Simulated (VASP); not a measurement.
Input:

```
CdTe
1.0
    0.00000     3.20287     3.20287
    3.20287     0.00000     3.20287
    3.20287     3.20287     0.00000
Cd Te
1 1
Direct
  0.00000   0.00000   0.00000
  0.25000   0.25000   0.25000
```

All values below come from LDA (Ceperley-Alder, Perdew-Zunger) with spin-orbit coupling, VASP's LDA PAW potentials (set 64) (plane waves; VASP). Run with 400 eV cut-off, 7×7×7 Γ-centred mesh, Gaussian smearing of 0.050 eV, potentials Cd Te.

Task: The job: CdTe (zinc blende), 2 atoms, LDA+SOC, static run, 400 eV, 7×7×7 Γ-centred mesh, then bands along six high-symmetry lines with 8 k-points each. Roughly how much core time does it take on a busy server core?

Result: About 80 core-seconds (one run on a shared machine, a rough figure). The mesh had 30 irreducible k-points, with 26 bands, up to 2486 plane-wave coefficients per band (both spinor components) and 13 electronic steps. The time includes the bands along the lines.

The compound is CdTe in the zinc blende structure. It was relaxed first.
